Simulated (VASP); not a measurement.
# BaPb (Fm-3m) in VASP: further runs, part 2 of 2

VASP 6.6.1. The steps go on from the part before.

**4. Relaxation of cell and atoms, LDA**

This run uses another cell than the first one, of 47.38 Å³/atom.

Contents of INCAR:

```
PREC = Accurate
ENCUT = 500
EDIFF = 1E-7
ISMEAR = -1
SIGMA = 0.05
LREAL = False
LASPH = True
NELM = 120
ALGO = Normal
ISIF = 3
LWAVE = False
LCHARG = False
GGA = CA
IBRION = 2
NSW = 60
EDIFFG = -0.01
GGA_COMPAT = False
NELMIN = 4
```

Contents of KPOINTS:

```
Automatic mesh
0
Gamma
  7 7 7
```

Contents of POSCAR:

```
BaPb
1.0
    0.0000000000      3.6184900000      3.6184900000
    3.6184900000      0.0000000000      3.6184900000
    3.6184900000      3.6184900000      0.0000000000
Ba Pb
1 1
Direct
    0.0000000000      0.0000000000      0.0000000000
    0.5000000000      0.5000000000      0.5000000000
```

Potentials or basis: VASP PAW LDA potentials, release 64 (Ba_sv, Pb_d).

Started as:

```console
$ cat potpaw_LDA.64/Ba_sv/POTCAR potpaw_LDA.64/Pb_d/POTCAR > POTCAR
$ mpirun -np 1 vasp_std > vasp.out
```

OUTCAR:

```text
PREC = Accurate
   ENCUT = 500
   EDIFF = 1E-7
   ISMEAR = -1
   LREAL = False
   LASPH = True
   NELM = 120
   ISIF = 3
   GGA = CA
   IBRION = 2
   NSW = 60
   EDIFFG = -0.01
   NELMIN = 4

 ion  position               nearest neighbor table
   1  0.000  0.000  0.000-   2 3.62   2 3.62   2 3.62   2 3.62   2 3.62   2 3.62
   2  0.500  0.500  0.500-   1 3.62   1 3.62   1 3.62   1 3.62   1 3.62   1 3.62

  LATTYP: Found a face centered cubic cell.
 ALAT       =     7.2369800000

  Lattice vectors:

 A1 = (   0.0000000000,   3.6184900000,   3.6184900000)
 A2 = (   3.6184900000,   0.0000000000,   3.6184900000)
 A3 = (   3.6184900000,   3.6184900000,   0.0000000000)

Analysis of symmetry for initial positions (statically):
=====================================================================
 Subroutine PRICEL returns:
 Original cell was already a primitive cell.

 Routine SETGRP: Setting up the symmetry group for a
 face centered cubic supercell.

 Subroutine GETGRP returns: Found 48 space group operations
 (whereof 48 operations were pure point group operations)
 out of a pool of 48 trial point group operations.

The static configuration has the point symmetry O_h .

[... 143 lines left out ...]
 NGX is ok and might be reduce to    40
   NGX = 19   NGY = 19   NGZ = 19

--------------------------------------- Ionic step        1  -------------------------------------------

 number of electron      24.0000002 magnetization

 Free energy of the ion-electron system (eV)
  ---------------------------------------------------
  ext. energy  EPLUGINS =         0.00000000
  ---------------------------------------------------
  free energy    TOTEN  =        -6.75450223 eV

  energy without entropy =       -6.70788859  energy(sigma->0) =       -6.73119541

------------------------ aborting loop because EDIFF is reached ----------------------------------------

  FORCE on cell =-STRESS in cart. coord.  units (eV):
  Direction    XX          YY          ZZ          XY          YZ          ZX
  --------------------------------------------------------------------------------------
  -------------------------------------------------------------------------------------
  Total       -1.2085653     -1.2085653     -1.2085653      0.0000000     -0.0000000      0.0000000
  in kB      -20.4347143    -20.4347143    -20.4347143      0.0000000     -0.0000000      0.0000000
  external PRESSURE =     -20.4347143 kB  Pullay stress =       0.0000000 kB
[... 59 lines left out ...]
--------------------------------------- Ionic step        3  -------------------------------------------

 number of electron      23.9999998 magnetization

 Free energy of the ion-electron system (eV)
  ---------------------------------------------------
  ext. energy  EPLUGINS =         0.00000000
  ---------------------------------------------------
  free energy    TOTEN  =        -6.81765458 eV

  energy without entropy =       -6.77404342  energy(sigma->0) =       -6.79584900

 E-fermi :   2.7823     XC(G=0):  -8.8296

 val. band max:        2.7530350003   @ k =  -0.4286   0.4286   0.0000
 cond. band min:       2.7909366662   @ k =  -0.2857   0.1429   0.0000
 fundamental gap:      0.0379016659
 Fermi energy:         2.7822924116

 k-point     1 :       0.0000    0.0000    0.0000
  band No.  band energies     occupation
      1     -24.7344      2.00000
      2     -13.5685      2.00000
      3     -13.5685      2.00000
      4     -13.5223      2.00000
      5     -13.5223      2.00000
      6     -13.5223      2.00000
[... 398 lines left out ...]
  FREE ENERGIE OF THE ION-ELECTRON SYSTEM (eV)
  ---------------------------------------------------
  free  energy   TOTEN  =        -6.8176545815 eV

  energy  without entropy=       -6.7740434192  energy(sigma->0) =       -6.79584900

 reached required accuracy - stopping structural energy minimisation
```

CONTCAR:

```text
BaPb
   1.00000000000000
     0.0000000000000000    3.4997618290600365    3.4997618290600365
     3.4997618290600365   -0.0000000000000000    3.4997618290600365
     3.4997618290600365    3.4997618290600365    0.0000000000000000
  Ba              Pb
     1     1
Direct
     0.0000000000000000    0.0000000000000000    0.0000000000000000
     0.5000000000000000    0.5000000000000000    0.5000000000000000

  0.00000000E+00  0.00000000E+00  0.00000000E+00
  0.00000000E+00  0.00000000E+00  0.00000000E+00
```

Run time: 2.3 min. Hardware: 1 thread of Intel Xeon 8481C, shared host; peak memory 0.21 GiB.

Results:

- Free energy: -6.8177 eV
- Relaxed volume: 42.87 Å³/atom
- Relaxed cell: a = 4.949 Å, b = 4.949 Å, c = 4.949 Å, α = 60.00°, β = 60.00°, γ = 60.00°
- Space group after relaxing (to 0.1 Å): Fm-3m (No. 225)
- Energy gained by relaxing: 31.6 meV/atom
- Ionic steps: 3
- Pressure after relaxing: 0.0 GPa
- Band gap on the k mesh: zero (bands 12 and 13 overlap by 2.00 eV)

The path:
```
step  energy change (eV)  largest force (eV/Å)  pressure (GPa)  volume (Å³)
   1              0.0000                0.0000           -2.04        94.76
   2             -0.0622                0.0000           -0.29        86.71
   3             -0.0632                0.0000           -0.01        85.73
```

Final structure:
```xyz
2
Lattice="0.0000 3.4998 3.4998 3.4998 0.0000 3.4998 3.4998 3.4998 0.0000" Properties=species:S:1:pos:R:3 pbc="T T T"
Ba    0.0000    0.0000    0.0000
Pb    3.4998    3.4998    3.4998
```

Caveat: spin-orbit coupling is left out, which moves the levels of the heavy elements.

**5. Relaxation of the atoms, PBE**

This run uses another cell than the first one, of 47.38 Å³/atom.

Contents of INCAR:

```
ALGO = Normal
EDIFF = 1E-7
EDIFFG = -0.01
ENCUT = 450
GGA = PE
GGA_COMPAT = False
IBRION = 2
ISIF = 2
ISMEAR = -1
LASPH = True
LCHARG = False
LREAL = False
LWAVE = False
NELM = 120
NELMIN = 4
NSW = 60
PREC = Accurate
SIGMA = 0.05
```

Contents of KPOINTS:

```
k-points
0
Gamma
  7 7 7
```

POSCAR is that of step 4.

Potentials or basis: VASP PAW PBE potentials, release 64 (Ba_sv, Pb_d).

Started as:

```console
$ cat potpaw_PBE.64/Ba_sv/POTCAR potpaw_PBE.64/Pb_d/POTCAR > POTCAR
$ mpirun -np 1 vasp_std > vasp.out
```

It took 48 s on 1 thread of Intel Xeon 8481C, shared host; peak memory 0.22 GiB.

It converged, with:

```yaml
Free_energy: -5.7717 eV
Pressure_after_relaxing: 0.1 GPa
Band_gap_on_the_k_mesh: zero (bands 12 and 13 overlap by 1.73 eV)
```

Final structure:
```
Ba Pb
1.0
     0.00000    3.61849    3.61849
     3.61849    0.00000    3.61849
     3.61849    3.61849    0.00000
Ba Pb
1 1
Cartesian
  0.0000 0.0000 0.0000
  3.6185 3.6185 3.6185
```

Levels at points of the mesh, in eV from the Fermi level:
| k point | band 8 | band 9 | band 10 | band 11 | band 12 | band 13 | band 14 | band 15 |
| --- | --- | --- | --- | --- | --- | --- | --- | --- |
| (0.00, 0.00, 0.00) | -13.04 | -13.04 | -8.19 | 1.53 | 1.53 | 1.53 | 2.29 | 2.29 |

Caveat: the relaxation stopped at its first step, so nothing moved; spin-orbit coupling is left out, which moves the levels of the heavy elements.

**6. Overview**

```tsv
task	level	potentials or basis	cell	cutoff (eV)	gap on the mesh (eV)	pressure (GPa)
single point	LDA	VASP PAW LDA potentials, release 64 (Ba_sv, Pb_d)	a = 4.938 Å, angles 60.0°, 2 atoms	500	none	0.2
single point	PBE	VASP PAW PBE potentials, release 64 (Ba_sv, Pb_d)	a = 5.117 Å, angles 60.0°, 2 atoms	500	none	0.1
relaxation of cell and atoms	LDA	VASP PAW LDA potentials, release 64 (Ba_sv, Pb_d)	relaxed from a = 5.117 Å, angles 60.0°, 2 atoms	500	none	0.0
relaxation of the atoms	PBE	VASP PAW PBE potentials, release 64 (Ba_sv, Pb_d)	atoms relaxed from a = 5.117 Å, angles 60.0°, 2 atoms	450	none	0.1
```

Alike in all rows: no spin polarisation; k mesh 7 × 7 × 7; smearing fermi-dirac 0.05 eV.

Caveats: spin-orbit coupling is left out, which moves the levels of the heavy elements; the relaxation stopped at its first step, so nothing moved (at least some runs).

Absolute energies hang on the potentials; compare differences alone.

The gap in the log of VASP goes by the Fermi energy; the results here count the filled bands.